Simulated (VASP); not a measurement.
All values below come from PBE GGA, VASP's PBE PAW potentials (set 64) (plane waves; VASP 6.6.1).

Input for VASP

**INCAR**
```
LASPH = T
LREAL = F   # projection in real space or not
SIGMA = 0.1   # width (eV)
NELM = 100
ENCUT = 300
PREC = Accurate
ALGO = Normal   # blocked Davidson
EDIFF = 1E-6   # SCF stop (eV)
LCHARG = F
ISIF = 2
GGA = PE   # PBE
LMAXMIX = 4   # l cut-off of mixed one-centre charges
LWAVE = F
SYSTEM = Cd
ISMEAR = -1
```

### POSCAR
```
Cd
5.885930
  0.5026342481   0.0000000000   0.0000000000
 -0.2513171241   0.4352939977   0.0000000000
  0.0000000000   0.0000000000   1.0000000000
Cd
2
Direct
  0.3408140000   0.6537620000   0.2406560000
  0.6591860000   0.3462380000   0.7593440000
```

File KPOINTS:
```
Automatic mesh
0
Gamma
9 9 4
0 0 0
```

POTCAR, in this order: Cd (PBE.64 set). Program: vasp_std.

At this cut-off the stress carries a Pulay error, which pulls relaxed volumes low.

Q: What does the run give for the energy per atom (σ→0), pressure, largest force?

A: 
```yaml
energy per atom (σ→0): -0.733 eV/atom
pressure: 2.47 GPa
largest_force: 0.188 eV/Å
```

**OSZICAR**
```
...
DAV:   5    -0.157381841176E+01   -0.50495E-05   -0.50495E-05  6312   0.594E-02    0.468E+00
DAV:   6    -0.148352465032E+01    0.90294E-01   -0.24837E-01  5472   0.613E+00    0.370E+00
DAV:   7    -0.147582908906E+01    0.76956E-02   -0.33154E-02  5904   0.185E+00    0.153E+00
DAV:   8    -0.147537576255E+01    0.45333E-03   -0.36312E-03  5568   0.824E-01    0.936E-02
DAV:   9    -0.147540966282E+01   -0.33900E-04   -0.20617E-05  6784   0.514E-02    0.371E-02
DAV:  10    -0.147544454760E+01   -0.34885E-04   -0.30014E-05  5648   0.548E-02    0.509E-03
DAV:  11    -0.147544450397E+01    0.43627E-07   -0.62426E-08  4064   0.236E-03
   1 F= -.14754445E+01 E0= -.14669015E+01  d E =-.170859E-01
```

The structure comes from a computed database's Cd entry; how it stands against other phases isn't given here. The cell was not relaxed at this level, atoms are displaced from their ideal sites.
